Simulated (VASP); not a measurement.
Data:

```
CELL_PARAMETERS angstrom
     -3.26371     3.26371     2.62040
      3.26371    -3.26371     2.62040
      3.26371     3.26371    -2.62040
ATOMIC_POSITIONS crystal
  Zr 0.15799 0.65799 0.81598
  Zr 0.84201 0.34201 0.18402
  Zr 0.65799 0.84201 0.50000
  Zr 0.34201 0.15799 0.50000
  Si 0.75000 0.75000 0.00000
  Si 0.25000 0.25000 0.00000
```

All values below come from LDA (Ceperley-Alder, Perdew-Zunger), VASP's LDA PAW potentials (set 64) (plane waves; VASP). Numerical set-up: 300 eV cut-off, 6×6×6 Γ-centred mesh, Gaussian smearing of 0.14 eV, potentials Zr_sv Si.

At this cut-off the stress carries a Pulay error, which pulls relaxed volumes low.

Question: The ions, cell shape and volume are relaxed. Predict the relaxed structure.

Answer: 
```
CELL_PARAMETERS angstrom
     -3.24915     3.24915     2.61463
      3.24915    -3.24915     2.61463
      3.24915     3.24915    -2.61463
ATOMIC_POSITIONS crystal
  Zr 0.15715 0.65715 0.81430
  Zr 0.84285 0.34285 0.18570
  Zr 0.65715 0.84285 0.50000
  Zr 0.34285 0.15715 0.50000
  Si 0.75000 0.75000 0.00000
  Si 0.25000 0.25000 0.00000
```
Space group I4/mcm (140), at a tolerance of 0.03 Å.

Question: How do energy and volume change from the first to the last step?

Answer: The energy (σ→0) changes by -1.2 meV/atom and the volume by -1.1 %, in 5 ionic steps.

The structure comes from a computed database's Zr2Si entry (I4/mcm); how it stands against other phases isn't given here. This run relaxes it. Symmetry was kept, so distortions that lower it aren't found. The run is one of a series of settings (EDIFFG = -0.01, IBRION = 2, ISIF = 3, NSW = 50 against the base run), some of them coarse on purpose.
